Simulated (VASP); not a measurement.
# ZrMnC2 (R-3m) in VASP: reference runs

Reference runs on ZrMnC2: the cell as given.

Program: VASP 6.6.1. These are calculated values, not measurements. Logs are shortened: lines on timing, memory, paths and dates and some standing lists are left out, and cuts for length are marked.

## (1) The structure

Symmetry: R-3m, No. 166, trigonal system. The conventional cell has a = 3.202 Å, b = 3.202 Å, c = 18.061 Å, α = 90.00°, β = 90.00°, γ = 120.00°. Zr (site symmetry -3m) is surrounded by 6 C at 2.62 Å. Mn (site symmetry -3m) is surrounded by 6 C at 2.18 Å. C (site symmetry 3m) has 3 Mn at 2.18 Å as nearest neighbours.

The cell was built by a generator and needn't be a form met in nature.

## (2) Single point, PBE, collinear spin, ferromagnetic start

Contents of INCAR:

```
SYSTEM = ZrMnC2
  PREC = Accurate
  ENCUT = 520
  EDIFF = 1E-7
  ISMEAR = -1
  SIGMA = 0.05
  LREAL = .False.
  LASPH = .True.
  NELM = 150
  ALGO = Normal
  ISIF = 2
  LWAVE = .False.
  LCHARG = .False.
  ISPIN = 2
  MAGMOM = 0 4 0 0
  LORBIT = 11
  LMAXMIX = 4
  GGA = PE
  NBANDS = 28
```

Contents of KPOINTS:

```
Automatic mesh
0
Gamma
  10 10 10
  0 0 0
```

Contents of POSCAR:

```
ZrMnC2
1.0
    1.6011679200      0.9244347300      6.0204095800
   -1.6011679200      0.9244347300      6.0204095800
    0.0000000000     -1.8488694600      6.0204095800
Zr Mn C
1 1 2
Direct
    0.0000000000      0.0000000000      0.0000000000
    0.5000000000      0.5000000000      0.5000000000
    0.7691510300      0.7691510300      0.7691510300
    0.2308489700      0.2308489700      0.2308489700
```

Potentials or basis: VASP PAW PBE potentials, release 64 (Zr_sv, Mn_pv, C).

On the command line:

```
cat potpaw_PBE.64/Zr_sv/POTCAR potpaw_PBE.64/Mn_pv/POTCAR potpaw_PBE.64/C/POTCAR > POTCAR
mpirun -np 1 vasp_std > vasp.out
```

OUTCAR:

```text
SYSTEM = ZrMnC2
   PREC = Accurate
   ENCUT = 520
   EDIFF = 1E-7
   ISMEAR = -1
   LREAL = .False.
   LASPH = .True.
   NELM = 150
   ISIF = 2
   ISPIN = 2
   LORBIT = 11
   GGA = PE

 ion  position               nearest neighbor table
   1  0.000  0.000  0.000-   3 2.62   3 2.62   4 2.62   4 2.62   3 2.62   4 2.62   2 3.53   2 3.53
                             2 3.53   2 3.53   2 3.53   2 3.53
   2  0.500  0.500  0.500-   4 2.18   4 2.18   3 2.18   3 2.18   4 2.18   3 2.18   1 3.53   1 3.53
                             1 3.53   1 3.53   1 3.53   1 3.53
   3  0.769  0.769  0.769-   2 2.18   2 2.18   2 2.18   1 2.62   1 2.62   1 2.62
   4  0.231  0.231  0.231-   2 2.18   2 2.18   2 2.18   1 2.62   1 2.62   1 2.62

  LATTYP: Found a trigonal (rhomboedric) cell.
 ALAT       =     6.2979083662
 COS(alpha) =     0.8707260314

  Lattice vectors:

 A1 = (   1.6011679200,   0.9244347300,   6.0204095800)
 A2 = (  -1.6011679200,   0.9244347300,   6.0204095800)
 A3 = (   0.0000000000,  -1.8488694600,   6.0204095800)

Analysis of symmetry for initial positions (statically):
=====================================================================
 Subroutine PRICEL returns:
 Original cell was already a primitive cell.

 Routine SETGRP: Setting up the symmetry group for a
 trigonal (rhombohedral) supercell.

 Subroutine GETGRP returns: Found 12 space group operations
 (whereof 12 operations were pure point group operations)
 out of a pool of 12 trial point group operations.

The static configuration has the point symmetry D_3d.

Analysis of symmetry for dynamics (positions and initial velocities):
=====================================================================
 Subroutine PRICEL returns:
 Original cell was already a primitive cell.

 Routine SETGRP: Setting up the symmetry group for a
 trigonal (rhombohedral) supercell.

 Subroutine GETGRP returns: Found 12 space group operations
 (whereof 12 operations were pure point group operations)
 out of a pool of 12 trial point group operations.

The dynamic configuration has the point symmetry D_3d.

Analysis of structural, dynamic, and magnetic symmetry:
=====================================================================
 Subroutine PRICEL returns:
 Original cell was already a primitive cell.

 Routine SETGRP: Setting up the symmetry group for a
 trigonal (rhombohedral) supercell.

 Subroutine GETGRP returns: Found 12 space group operations
 (whereof 12 operations were pure point group operations)
 out of a pool of 12 trial point group operations.

The overall configuration has the point symmetry D_3d.

 Subroutine INISYM returns: Found 12 space group operations
[... 130 lines left out ...]
   LEPSILON=     F    determine dielectric tensor
   LRPA    =     F    only Hartree local field effects (RPA)
 spin polarized calculation
  energy-cutoff  :      520.00
  volume of cell :       53.47
 maximum number of plane-waves:      1459
   NGX = 23   NGY = 23   NGZ = 23

 number of electron      33.0000007 magnetization       2.2182629

 Free energy of the ion-electron system (eV)
  ---------------------------------------------------
  ext. energy  EPLUGINS =         0.00000000
  ---------------------------------------------------
  free energy    TOTEN  =       -34.29747062 eV

  energy without entropy =      -34.27783333  energy(sigma->0) =      -34.28765198

 E-fermi :   7.5394     XC(G=0): -11.6366

 val. band max:        7.5299197974   @ k =   0.1000   0.1000   0.0000
 cond. band min:       7.5413938239   @ k =  -0.4000   0.3000   0.2000
 fundamental gap:      0.0114740265
 Fermi energy:         7.5393978691

 spin component 1

 k-point     1 :       0.0000    0.0000    0.0000
  band No.  band energies     occupation
      1     -42.3153      1.00000
      2     -42.3035      1.00000
      3     -42.3035      1.00000
      4     -41.8374      1.00000
      5     -19.8344      1.00000
      6     -19.4460      1.00000
[... 733 lines left out ...]
     27      17.5566      0.00000
     28      19.2756      0.00000

 [... further k-points ...]

 spin component 2

 k-point     1 :       0.0000    0.0000    0.0000
  band No.  band energies     occupation
      1     -41.8934      1.00000
      2     -39.4110      1.00000
      3     -39.3615      1.00000
      4     -39.3615      1.00000
      5     -19.9151      1.00000
      6     -19.5063      1.00000
[... 733 lines left out ...]
     27      17.7624      0.00000
     28      19.4803      0.00000

 [... further k-points ...]

------------------------ aborting loop because EDIFF is reached ----------------------------------------

  FORCE on cell =-STRESS in cart. coord.  units (eV):
  Direction    XX          YY          ZZ          XY          YZ          ZX
  --------------------------------------------------------------------------------------
  -------------------------------------------------------------------------------------
  Total       -6.0963087     -6.0963087    -17.8001753      0.0000000      0.0000000      0.0000000
  in kB     -182.6783623   -182.6783625   -533.3894718      0.0000000      0.0000000      0.0000000
  external PRESSURE =    -299.5820655 kB  Pullay stress =       0.0000000 kB

 VOLUME and BASIS-vectors are now :
 -----------------------------------------------------------------------------
  energy-cutoff  :      520.00
  volume of cell :       53.47
      direct lattice vectors                 reciprocal lattice vectors
     1.601167920  0.924434730  6.020409580     0.312272057  0.180290356  0.055367219
    -1.601167920  0.924434730  6.020409580    -0.312272057  0.180290356  0.055367219
     0.000000000 -1.848869460  6.020409580     0.000000000 -0.360580712  0.055367219

 POSITION                                       TOTAL-FORCE (eV/Angst)
 -----------------------------------------------------------------------------------
      0.00000      0.00000      0.00000        -0.000000      0.000000      0.000000
      0.00000      0.00000      9.03061         0.000000     -0.000000      0.000000
      0.00000      0.00000     13.89181        -0.000000     -0.000000     -1.303285
      0.00000      0.00000      4.16942        -0.000000      0.000000      1.303285
 -----------------------------------------------------------------------------------
    total drift:                                0.000000      0.000000      0.000000

  FREE ENERGIE OF THE ION-ELECTRON SYSTEM (eV)
  ---------------------------------------------------
  free  energy   TOTEN  =       -34.2974706230 eV

  energy  without entropy=      -34.2778333329  energy(sigma->0) =      -34.28765198

 total charge

# of ion       s       p       d       tot
------------------------------------------
    1        2.161   5.976   1.494   9.631
    2        0.287   6.305   4.937  11.529
    3        0.882   1.330   0.000   2.213
    4        0.882   1.330   0.000   2.213
--------------------------------------------------
tot          4.212  14.942   6.431  25.585

 magnetization (x)

# of ion       s       p       d       tot
------------------------------------------
    1        0.003  -0.005  -0.088  -0.090
    2        0.028   0.023   2.656   2.706
    3       -0.012  -0.114   0.000  -0.126
    4       -0.012  -0.114   0.000  -0.126
--------------------------------------------------
tot          0.008  -0.211   2.568   2.364
```

It took 23 min on 1 thread of Intel Xeon Platinum 8259CL at 2.50GHz (Skylake/Cascade Lake), shared host; peak memory 0.6 GiB.

Results:

```yaml
Free_energy: -34.2975 eV
Pressure: -30.0 GPa
Largest_force: 1.303 eV/Å
Band_gap_on_the_k_mesh: none (metal or under the smearing width)
Net_moment: 2.22 μB per cell
Site_moments: Zr -0.09; Mn +2.71; C -0.13 μB
Valence_electrons_inside_the_program's_atomic_spheres: Zr 9.63; Mn 11.53; C 2.21
```

Forces in eV/Å, atoms in the order of the input:
```
Zr   0.000  0.000  0.000
Mn   0.000  0.000  0.000
C    0.000  0.000 -1.303
C    0.000  0.000  1.303
```

Stress tensor (GPa, compression positive):
```
-18.27   0.00   0.00
  0.00 -18.27   0.00
  0.00   0.00 -53.34
```

Levels at points of the mesh, in eV from the Fermi level:
Spin up:
```csv
k point,band 14,band 15,band 16,band 17,band 18,band 19,band 20,band 21,band 22,band 23
"(0.00, 0.00, 0.00)",-2.11,-2.11,0.46,0.46,0.64,0.65,1.43,1.43,2.44,2.44
"(0.50, 0.00, 0.00)",-3.12,-1.69,-1.63,-1.23,-0.90,-0.06,2.33,2.98,4.03,4.18
"(0.50, 0.50, 0.00)",-2.77,-1.69,-1.42,-0.70,-0.35,-0.18,1.11,1.55,4.08,4.65
"(0.50, 0.50, 0.50)",-2.08,-2.08,-0.43,-0.32,-0.32,1.29,2.08,2.08,3.30,3.30
```
Spin down:
| k point | band 12 | band 13 | band 14 | band 15 | band 16 | band 17 | band 18 | band 19 |
| --- | --- | --- | --- | --- | --- | --- | --- | --- |
| (0.00, 0.00, 0.00) | -2.50 | -0.98 | 0.36 | 0.48 | 0.48 | 0.81 | 0.81 | 1.13 |
| (0.50, 0.00, 0.00) | -3.33 | -2.33 | -2.08 | -1.41 | -0.26 | 0.66 | 1.38 | 1.75 |
| (0.50, 0.50, 0.00) | -3.31 | -2.46 | -1.89 | -0.86 | -0.54 | 1.16 | 1.28 | 1.76 |
| (0.50, 0.50, 0.50) | -2.28 | -2.28 | -0.49 | -0.49 | 0.67 | 0.67 | 1.01 | 1.72 |

Caveat: the pressure on the cell as given is tens of GPa; forces of over 1 eV/Å show positions far from the minimum, so gaps and moduli don't describe the material at rest.
